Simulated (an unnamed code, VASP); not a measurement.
# HfO2 in two plane-wave programs, part 2 of 3

One calculation is typed for both programs; each brings its own data sets. How far apart do they land? The cell is taken from a series of runs on this material, whose earlier steps may have relaxed, scaled, displaced or heated it; both programs get it as it stands.

VASP 6.6.1 and the unnamed code.

So far: The structure; the unnamed code: zone-centre phonons, PBE, pair 1.

## (3) VASP: zone-centre phonons, PBE, pair 1

Level of this step: PBE; plane waves and PAW (Hf_pv, O) (VASP).

The same cell, functional and mesh now go to VASP, with its own data sets.

Lines of VASP's logs that name or quote its potential files are left out.

File INCAR:

```
SYSTEM = HfO2
PREC = Accurate
ENCUT = 600
EDIFF = 1E-08
NELM = 120
ISMEAR = 0
SIGMA = 0.01
LREAL = .FALSE.
ALGO = Normal
GGA = PE
NBANDS = 17
LASPH = .TRUE.
LORBIT = 11
LWAVE = .FALSE.
LCHARG = .FALSE.
ISIF = 2
IBRION = 8
GGA_COMPAT = .FALSE.
EFERMI = MIDGAP
NELMDL = -8
KPAR = 2
```

File POSCAR:

```
HfO2
1.0
    3.0246007359      0.0000000000      0.0000000000
   -1.5123003680      2.6193810736      0.0000000000
    0.0000000000      0.0000000000     28.7000000000
Hf O
1 2
Direct
    0.3333333333      0.6666666667      0.3484320557
    0.6666666666      0.3333333334      0.3896129144
    0.6666666666      0.3333333334      0.3072511970
```

File KPOINTS:

```
Automatic mesh
0
Gamma
12 12 1
0 0 0
```

PAW data sets: Hf_pv and O (PBE family, release 64).

Started as:

```sh
$ mpirun -np 2 vasp_std
```

Numbers of over 12 decimals in the logs are rounded to 6 here.

What it wrote:

```text
[banner, memory and clock lines left out]
running    2 mpi-ranks, on    1 nodes
 distrk:  each k-point on    1 cores,    2 groups
 distr:  one band on    1 cores,    1 groups

 POSCAR found type information on POSCAR HfO
 POSCAR found :  2 types and       3 ions
 LDA part: xc-table for (Slater+PW92), standard interpolation
 POSCAR, INCAR and KPOINTS ok, starting setup
 FFT: planning ... GRIDC
 FFT: planning ... GRID_SOFT
 FFT: planning ... GRID
 WAVECAR not read
 entering main loop
       N       E                     dE             d eps       ncg     rms          rms(c)
DAV:   1     0.149716868370E+03    0.14972E+03   -0.11090E+04   806   0.108E+03
DAV:   2    -0.135938156338E+02   -0.16331E+03   -0.15658E+03   909   0.225E+02
DAV:   3    -0.329454995719E+02   -0.19352E+02   -0.19281E+02   800   0.815E+01
DAV:   4    -0.332642102854E+02   -0.31871E+00   -0.31755E+00   970   0.114E+01
DAV:   5    -0.332674671561E+02   -0.32569E-02   -0.32532E-02   825   0.111E+00
DAV:   6    -0.332675447919E+02   -0.77636E-04   -0.77615E-04   954   0.163E-01
DAV:   7    -0.332675475842E+02   -0.27923E-05   -0.27916E-05   921   0.286E-02
DAV:   8    -0.332675477027E+02   -0.11848E-06   -0.11839E-06   955   0.568E-03    0.556E+01
DAV:   9    -0.283100494310E+02    0.49575E+01   -0.24584E+01   726   0.349E+01    0.513E+01
DAV:  10    -0.281016451682E+02    0.20840E+00   -0.20483E+00   752   0.105E+01    0.294E+01
DAV:  11    -0.280582155820E+02    0.43430E-01   -0.31667E-01   829   0.449E+00    0.406E+00
DAV:  12    -0.280463062706E+02    0.11909E-01   -0.38200E-02   749   0.149E+00    0.182E+00
DAV:  13    -0.280459447790E+02    0.36149E-03   -0.29136E-03   929   0.408E-01    0.597E-01
DAV:  14    -0.280459684752E+02   -0.23696E-04   -0.11387E-04   873   0.862E-02    0.147E-01
[...]
DAV:  22    -0.280463218490E+02   -0.81046E-05   -0.13722E-07   947   0.120E-03    0.300E-04
DAV:  23    -0.280463277943E+02   -0.59453E-05   -0.19679E-07   877   0.113E-03    0.298E-04
DAV:  24    -0.280463297004E+02   -0.19062E-05   -0.29276E-08   834   0.480E-04    0.215E-04
DAV:  25    -0.280463308901E+02   -0.11897E-05   -0.15734E-08   733   0.365E-04    0.568E-05
DAV:  26    -0.280463311126E+02   -0.22245E-06   -0.74439E-10   754   0.132E-04    0.277E-05
DAV:  27    -0.280463311613E+02   -0.48671E-07   -0.76273E-11   523   0.620E-05    0.360E-05
DAV:  28    -0.280463311833E+02   -0.22016E-07   -0.44728E-11   577   0.521E-05    0.115E-05
DAV:  29    -0.280463311879E+02   -0.46039E-08    0.11251E-10   534   0.189E-05
   1 F= -.28046331E+02 E0= -.28046331E+02  d E =0.000000E+00
 Linear response reoptimize wavefunctions to high precision
DAV:   1    -0.280463311905E+02   -0.25661E-08    0.13086E-10   595   0.167E-05
DAV:   2    -0.280463311905E+02   -0.83674E-10    0.13174E-10   441   0.253E-06
 Linear response DOF=           4
 Linear response progress:
  Degree of freedom:   1/  4
       N       E                     dE             d eps       ncg     rms          rms(c)
RMM:   1    -0.213834068800E+00   -0.21383E+00    0.29029E+00  2970   0.103E+01
RMM:   2    -0.206483419449E+00    0.73506E-02   -0.30030E-02  3946   0.117E+00    0.116E+00
RMM:   3    -0.205780045052E+00    0.70337E-03   -0.10131E-03  4777   0.180E-01    0.658E-01
RMM:   4    -0.205029904770E+00    0.75014E-03   -0.21870E-04  5228   0.998E-02    0.193E-01
RMM:   5    -0.204817845204E+00    0.21206E-03   -0.43309E-05  5332   0.320E-02    0.234E-02
RMM:   6    -0.204828507335E+00   -0.10662E-04   -0.10080E-05  5196   0.115E-02    0.207E-02
RMM:   7    -0.204825364567E+00    0.31428E-05   -0.38580E-06  5762   0.307E-03    0.180E-02
RMM:   8    -0.204813413172E+00    0.11951E-04    0.86225E-07  5197   0.233E-03    0.884E-03
RMM:   9    -0.204816412086E+00   -0.29989E-05   -0.96176E-07  5212   0.945E-04    0.159E-03
RMM:  10    -0.204816281235E+00    0.13085E-06    0.40607E-07  5737   0.350E-04    0.630E-04
RMM:  11    -0.204816217267E+00    0.63968E-07    0.94667E-07  5431   0.178E-04    0.217E-05
RMM:  12    -0.204816282267E+00   -0.65000E-07    0.11968E-06  5653   0.116E-04    0.132E-04
RMM:  13    -0.204816312638E+00   -0.30371E-07    0.89562E-07  5550   0.870E-05    0.630E-05
RMM:  14    -0.204816282520E+00    0.30117E-07    0.11871E-06  5274   0.771E-05    0.255E-05
[...]
RMM:  23    -0.204816294584E+00    0.49619E-08    0.11052E-06  3839   0.651E-05    0.495E-07
RMM:  24    -0.204816297693E+00   -0.31089E-08    0.10830E-06  3840   0.650E-05    0.194E-07
RMM:  25    -0.204816294629E+00    0.30642E-08    0.11156E-06  3819   0.650E-05    0.240E-07
RMM:  26    -0.204816296821E+00   -0.21920E-08    0.10913E-06  3794   0.650E-05    0.310E-07
RMM:  27    -0.204816294470E+00    0.23515E-08    0.11218E-06  3777   0.650E-05    0.246E-07
RMM:  28    -0.204816296014E+00   -0.15443E-08    0.10979E-06  3770   0.650E-05    0.294E-07
RMM:  29    -0.204816294357E+00    0.16569E-08    0.11109E-06  3788   0.650E-05    0.248E-07
RMM:  30    -0.204816295783E+00   -0.14261E-08    0.10964E-06  3780   0.649E-05    0.284E-07
 first order change of Fermi-energy  -0.77224E-04
 force on displaced ion       1 direction 1 : -15.803   0.001   0.000
 Linear response progress:
  Degree of freedom:   2/  4
       N       E                     dE             d eps       ncg     rms          rms(c)
[...]
RMM:   5    -0.306828171863E+00    0.31246E-03   -0.44480E-04  1305   0.945E-02    0.136E-01
RMM:   6    -0.306645705956E+00    0.18247E-03   -0.36273E-04  1211   0.125E-01    0.369E-02
RMM:   7    -0.306701500396E+00   -0.55794E-04   -0.85203E-06  1218   0.290E-02    0.278E-02
RMM:   8    -0.306730373375E+00   -0.28873E-04   -0.11648E-05  1231   0.140E-02    0.112E-02
RMM:   9    -0.306724147888E+00    0.62255E-05   -0.58683E-06  1228   0.650E-03    0.294E-03
RMM:  10    -0.306723177456E+00    0.97043E-06   -0.63404E-06  1255   0.935E-03    0.730E-03
RMM:  11    -0.306724110719E+00   -0.93326E-06   -0.15561E-06  1239   0.360E-03    0.283E-03
RMM:  12    -0.306723990697E+00    0.12002E-06    0.89882E-08  1229   0.231E-03    0.211E-03
RMM:  13    -0.306724521723E+00   -0.53103E-06   -0.12092E-06  1257   0.104E-03    0.163E-03
RMM:  14    -0.306725078833E+00   -0.55711E-06   -0.34236E-06  1268   0.893E-04    0.381E-04
[...]
RMM:  22    -0.306724903787E+00   -0.28521E-08    0.46307E-07  1265   0.978E-05    0.492E-06
RMM:  23    -0.306724908877E+00   -0.50902E-08    0.44153E-07  1277   0.913E-05    0.420E-07
RMM:  24    -0.306724917614E+00   -0.87368E-08    0.21628E-07  1258   0.917E-05    0.758E-07
RMM:  25    -0.306724924004E+00   -0.63897E-08    0.11710E-07  1209   0.897E-05    0.140E-06
RMM:  26    -0.306724940276E+00   -0.16272E-07   -0.11428E-07  1157   0.894E-05    0.259E-07
RMM:  27    -0.306724958633E+00   -0.18357E-07   -0.23720E-07  1204   0.896E-05    0.162E-07
RMM:  28    -0.306724970378E+00   -0.11746E-07   -0.40252E-07  1071   0.890E-05    0.123E-07
RMM:  29    -0.306724968599E+00    0.17796E-08   -0.28761E-07  1054   0.890E-05    0.912E-08
 first order change of Fermi-energy   0.17127E-04
 force on displaced ion       1 direction 3 :  -0.000   0.000 -32.897
 Linear response progress:
  Degree of freedom:   3/  4
       N       E                     dE             d eps       ncg     rms          rms(c)
RMM:   1    -0.359824831542E+00   -0.35982E+00    0.29681E-01  5836   0.387E+00
RMM:   2    -0.356369940341E+00    0.34549E-02   -0.88212E-03  3849   0.646E-01    0.665E-01
RMM:   3    -0.357710487572E+00   -0.13405E-02   -0.73795E-04  3864   0.182E-01    0.397E-01
RMM:   4    -0.360152037312E+00   -0.24415E-02   -0.69939E-04  3827   0.185E-01    0.310E-02
RMM:   5    -0.359846298517E+00    0.30574E-03   -0.40176E-05  4238   0.360E-02    0.216E-02
RMM:   6    -0.359722556849E+00    0.12374E-03   -0.35814E-06  4177   0.133E-02    0.109E-02
RMM:   7    -0.359726025982E+00   -0.34691E-05   -0.67498E-07  4564   0.380E-03    0.735E-03
RMM:   8    -0.359726266763E+00   -0.24078E-06   -0.26411E-07  4831   0.108E-03    0.485E-03
RMM:   9    -0.359728503446E+00   -0.22367E-05   -0.38201E-07  4709   0.660E-04    0.208E-03
RMM:  10    -0.359729316663E+00   -0.81322E-06   -0.56557E-07  4770   0.486E-04    0.596E-04
RMM:  11    -0.359729154246E+00    0.16242E-06   -0.44593E-07  4731   0.190E-04    0.731E-05
RMM:  12    -0.359729102555E+00    0.51692E-07   -0.34147E-07  4876   0.135E-04    0.809E-05
RMM:  13    -0.359729212935E+00   -0.11038E-06   -0.37729E-07  4998   0.127E-04    0.205E-05
RMM:  14    -0.359729176047E+00    0.36888E-07   -0.33035E-07  4907   0.120E-04    0.510E-06
RMM:  15    -0.359729183891E+00   -0.78445E-08   -0.34129E-07  4677   0.118E-04    0.274E-06
RMM:  16    -0.359729186770E+00   -0.28788E-08   -0.29681E-07  4182   0.117E-04    0.655E-07
RMM:  17    -0.359729184311E+00    0.24588E-08   -0.29073E-07  3872   0.117E-04    0.921E-07
RMM:  18    -0.359729184266E+00    0.45445E-10   -0.29037E-07  3823   0.117E-04    0.174E-07
RMM:  19    -0.359729184441E+00   -0.17529E-09   -0.29074E-07  3716   0.117E-04    0.177E-07
RMM:  20    -0.359729184509E+00   -0.67562E-10   -0.29098E-07  3651   0.117E-04    0.162E-07
RMM:  21    -0.359729184587E+00   -0.78633E-10   -0.28415E-07  3641   0.117E-04    0.160E-07
 first order change of Fermi-energy  -0.68470E-04
 force on displaced ion       2 direction 1 :  -3.926   0.004   0.003
 Linear response progress:
  Degree of freedom:   4/  4
       N       E                     dE             d eps       ncg     rms          rms(c)
RMM:   1    -0.409628425571E+00   -0.40963E+00    0.29105E-01  1461   0.379E+00
RMM:   2    -0.402297968423E+00    0.73305E-02   -0.75721E-03   962   0.591E-01    0.783E-01
RMM:   3    -0.402777534806E+00   -0.47957E-03   -0.14744E-03  1031   0.226E-01    0.544E-01
RMM:   4    -0.404609090556E+00   -0.18316E-02   -0.28744E-03  1117   0.303E-01    0.151E-01
RMM:   5    -0.404029607270E+00    0.57948E-03   -0.47054E-04  1005   0.128E-01    0.440E-02
RMM:   6    -0.403790392450E+00    0.23921E-03   -0.22626E-05  1107   0.277E-02    0.265E-02
RMM:   7    -0.403653889459E+00    0.13650E-03   -0.33923E-06  1119   0.146E-02    0.921E-03
RMM:   8    -0.403630365637E+00    0.23524E-04   -0.11654E-06  1080   0.410E-03    0.402E-03
RMM:   9    -0.403600954153E+00    0.29411E-04   -0.76659E-07  1156   0.319E-03    0.110E-03
RMM:  10    -0.403573804391E+00    0.27150E-04   -0.23208E-06  1162   0.463E-03    0.209E-03
RMM:  11    -0.403559511594E+00    0.14293E-04   -0.60510E-07  1207   0.202E-03    0.465E-04
RMM:  12    -0.403552204606E+00    0.73070E-05   -0.49298E-07  1214   0.112E-03    0.166E-04
RMM:  13    -0.403549776066E+00    0.24285E-05   -0.26918E-07  1249   0.102E-03    0.392E-04
RMM:  14    -0.403548671473E+00    0.11046E-05    0.21716E-07  1223   0.387E-04    0.502E-05
RMM:  15    -0.403547644136E+00    0.10273E-05    0.34493E-08  1247   0.327E-04    0.803E-05
RMM:  16    -0.403547248985E+00    0.39515E-06    0.28751E-07  1243   0.220E-04    0.571E-05
RMM:  17    -0.403546974477E+00    0.27451E-06   -0.70618E-08  1248   0.222E-04    0.106E-05
RMM:  18    -0.403546908049E+00    0.66428E-07    0.12586E-08  1243   0.147E-04    0.179E-05
RMM:  19    -0.403546864483E+00    0.43566E-07   -0.43224E-07  1242   0.152E-04    0.354E-06
RMM:  20    -0.403546847212E+00    0.17271E-07   -0.30457E-07  1230   0.114E-04    0.279E-06
RMM:  21    -0.403546839199E+00    0.80135E-08   -0.26835E-07  1196   0.118E-04    0.771E-07
RMM:  22    -0.403546835149E+00    0.40496E-08   -0.25950E-07  1213   0.110E-04    0.496E-07
RMM:  23    -0.403546832886E+00    0.22635E-08   -0.19524E-07  1216   0.109E-04    0.327E-07
RMM:  24    -0.403546833750E+00   -0.86422E-09   -0.40371E-08  1177   0.107E-04    0.446E-07
 first order change of Fermi-energy  -0.23142E+01
 force on displaced ion       2 direction 3 :   0.000  -0.000 -22.054
 Linear response finished
```

OUTCAR, selected parts (step 3):

```text
ion  position               nearest neighbor table
   1  0.333  0.667  0.348-   2 2.11   3 2.11   2 2.11   3 2.11   2 2.11   3 2.11
   2  0.667  0.333  0.390-   1 2.11   1 2.11   1 2.11
   3  0.667  0.333  0.307-   1 2.11   1 2.11   1 2.11

  LATTYP: Found a hexagonal cell.
 ALAT       =     3.0246007359
 C/A-ratio  =     9.4888557221

 Subroutine GETGRP returns: Found 12 space group operations
 (whereof  6 operations were pure point group operations)

The static configuration has the point symmetry C_3v.
 The point group associated with its full space group is D_3h.

 Found     19 irreducible k-points:

   k-points           NKPTS =     19   k-points in BZ     NKDIM =     19   number of bands    NBANDS=     17

   dimension x,y,z NGX =    24 NGY =   24 NGZ =  240
   dimension x,y,z NGXF=    48 NGYF=   48 NGZF=  480

   ENCUT  =  600.0 eV  44.10 Ry    6.64 a.u.   6.04  6.04 57.32*2*pi/ulx,y,z

   NELECT =      22.0000    total number of electrons

 k-points in reciprocal lattice and weights: Automatic mesh
   0.00000000  0.00000000  0.00000000       0.007
   0.08333333 -0.00000000  0.00000000       0.042
   0.16666667  0.00000000  0.00000000       0.042
   0.25000000  0.00000000  0.00000000       0.042
   0.33333333  0.00000000  0.00000000       0.042
   0.41666667  0.00000000  0.00000000       0.042
   0.50000000  0.00000000  0.00000000       0.021
   0.08333333  0.08333333  0.00000000       0.042
   0.16666667  0.08333333  0.00000000       0.083
[...]
0.33333333  0.25000000  0.00000000       0.083
   0.33333333  0.33333333  0.00000000       0.014

 average (electrostatic) potential at core
       1 -47.7834       2 -80.3765       3 -80.3765

  Total        3.4956123      3.4956123     -0.4820316     -0.0000000     -0.0000000      0.0000000
  in kB       24.6311790     24.6311790     -3.3965453     -0.0000000     -0.0000000      0.0000000
  external PRESSURE =      15.2886042 kB  Pullay stress =       0.0000000 kB

  energy-cutoff  :      600.00
  volume of cell :      227.38
      direct lattice vectors                 reciprocal lattice vectors
     3.024600736  0.000000000  0.000000000     0.330622151  0.190884788  0.000000000
    -1.512300368  2.619381074  0.000000000     0.000000000  0.381769575  0.000000000
     0.000000000  0.000000000 28.700000000     0.000000000  0.000000000  0.034843206

 POSITION                                       TOTAL-FORCE (eV/Angst)
 -----------------------------------------------------------------------------------
     -0.00000      1.74625     10.00000         0.000000      0.000000      0.000000
      1.51230      0.87313     11.18189        -0.000000      0.000000     -0.168131
      1.51230      0.87313      8.81811         0.000000      0.000000      0.168131
 -----------------------------------------------------------------------------------
    total drift:                                0.000001     -0.000000     -0.000003

 Eigenvectors and eigenvalues of the dynamical matrix
 ----------------------------------------------------

   1 f  =   20.557940 THz   129.169345 2PiTHz  685.739060 cm-1    85.020769 meV
             X         Y         Z           dx          dy          dz
     -0.000000  1.746254 10.000000    -0.000000    0.000000   -0.000000
      1.512300  0.873127 11.181891     0.000000    0.000000   -0.707107
      1.512300  0.873127  8.818109     0.000000   -0.000000    0.707107

   2 f  =   17.209275 THz   108.129062 2PiTHz  574.039612 cm-1    71.171809 meV
             X         Y         Z           dx          dy          dz
     -0.000000  1.746254 10.000000    -0.000000   -0.000000    0.389995
      1.512300  0.873127 11.181891     0.000000    0.000000   -0.651116
      1.512300  0.873127  8.818109     0.000000    0.000000   -0.651116

   3 f  =   11.928023 THz    74.945977 2PiTHz  397.876008 cm-1    49.330316 meV
             X         Y         Z           dx          dy          dz
     -0.000000  1.746254 10.000000    -0.260270    0.290428   -0.000000
      1.512300  0.873127 11.181891     0.434546   -0.484898    0.000000
      1.512300  0.873127  8.818109     0.434546   -0.484898    0.000000

   4 f  =   11.928023 THz    74.945977 2PiTHz  397.876008 cm-1    49.330316 meV
             X         Y         Z           dx          dy          dz
     -0.000000  1.746254 10.000000     0.290428    0.260270   -0.000000
      1.512300  0.873127 11.181891    -0.484898   -0.434546   -0.000000
      1.512300  0.873127  8.818109    -0.484898   -0.434546   -0.000000

   5 f/i=    0.001036 THz     0.006512 2PiTHz    0.034572 cm-1     0.004286 meV
             X         Y         Z           dx          dy          dz
     -0.000000  1.746254 10.000000    -0.472192    0.790535   -0.000000
      1.512300  0.873127 11.181891    -0.141409    0.236744   -0.000000
      1.512300  0.873127  8.818109    -0.141409    0.236744   -0.000000

   6 f/i=    0.001036 THz     0.006512 2PiTHz    0.034572 cm-1     0.004286 meV
             X         Y         Z           dx          dy          dz
     -0.000000  1.746254 10.000000     0.790535    0.472192    0.000000
      1.512300  0.873127 11.181891     0.236744    0.141409    0.000000
      1.512300  0.873127  8.818109     0.236744    0.141409    0.000000

   7 f/i=    0.001672 THz     0.010503 2PiTHz    0.055759 cm-1     0.006913 meV
             X         Y         Z           dx          dy          dz
     -0.000000  1.746254 10.000000     0.000000    0.000000   -0.920817
      1.512300  0.873127 11.181891     0.000000    0.000000   -0.275768
      1.512300  0.873127  8.818109     0.000000    0.000000   -0.275768

   8 f/i=    0.836932 THz     5.258599 2PiTHz   27.917045 cm-1     3.461271 meV
             X         Y         Z           dx          dy          dz
     -0.000000  1.746254 10.000000     0.000000   -0.000000    0.000000
      1.512300  0.873127 11.181891     0.526465    0.472054    0.000000
      1.512300  0.873127  8.818109    -0.526465   -0.472054    0.000000

   9 f/i=    0.836932 THz     5.258599 2PiTHz   27.917045 cm-1     3.461271 meV
             X         Y         Z           dx          dy          dz
     -0.000000  1.746254 10.000000    -0.000000   -0.000000   -0.000000
      1.512300  0.873127 11.181891    -0.472054    0.526465   -0.000000
      1.512300  0.873127  8.818109     0.472054   -0.526465   -0.000000

 ELASTIC MODULI CONTR FROM IONIC RELAXATION (kBar)
 Direction    XX          YY          ZZ          XY          YZ          ZX
 --------------------------------------------------------------------------------
 XX         -47.3563    -25.0059   -141.1575      0.0000     -0.0000     -0.0000
 YY         -25.0059    -47.3563   -141.1575      0.0000     -0.0000     -0.0000
 ZZ        -141.1575   -141.1575   -550.7131      0.0000     -0.0000     -0.0000
 XY           0.0000      0.0000      0.0000    -11.1752     -0.0000      0.0000
 YZ           0.0000     -0.0000     -0.0000     -0.0000      0.0000      0.0000
 ZX           0.0000     -0.0000     -0.0000      0.0000      0.0000     -0.0000
 --------------------------------------------------------------------------------
```

## (4) Side by side

Known differences besides the potentials themselves: fixed occupations in the unnamed code, narrow Gaussian smearing in VASP; the unnamed code cuts the interaction across the vacuum, VASP repeats the sheet without a dipole correction; the data sets hold 38 valence electrons in the unnamed code (on its PAW soft_1 files) and 22 in VASP; the cutoff is 420 eV in the unnamed code and 600 eV in VASP. Total energies have different zeros and are not compared.

Both answers:

| quantity | unnamed code | VASP | difference |
| --- | --- | --- | --- |
| optical mode 1 to 2 (imaginary, printed as negative) (cm⁻¹) | 14.7 | -27.9 | +42.6 |
| optical mode 3 to 4 (cm⁻¹) | 401.5 | 397.9 | +0.92 % |
| optical mode 5 (cm⁻¹) | 580.2 | 574.0 | +1.07 % |
| optical mode 6 (cm⁻¹) | 687.2 | 685.7 | +0.21 % |

Modes are paired by rising frequency, not by their patterns, so a pair may set unlike modes beside each other; they are those without the splitting of longitudinal modes. Where the cell holds vacuum, a pressure given here is an average over it and none of the material.

## (5) Other set-ups

Further runs change the set-up of one program: the unnamed code's method, potentials or start, or VASP's data sets, cutoff or form of LDA. The table gives the unnamed code less VASP for each quantity, since a change that brings one quantity closer may part another.

| run | optical mode 3 to 4 (%) | optical mode 5 (%) | optical mode 6 (%) |
| --- | --- | --- | --- |
| as above | 0.92 | 1.1 | 0.21 |
| VASP with the data sets Hf_sv and O | 0.067 | 0.54 | -0.085 |

[end of part 2 of 3]

[Lines on the potential files, build, host, timing and source positions are cut from VASP's logs without a mark.]

[Logs are printed without paths, hosts, clocks, repeated set-up lines and the standing remarks that a program may print on its own settings, such as how far it seeks lower states.]

[Hosts, paths, dates, database ids (printed as entryN), source tags and the programs' standing remarks are cut or masked in the printed files.]

[VASP runs that did not converge can be left out without a line of their own.]
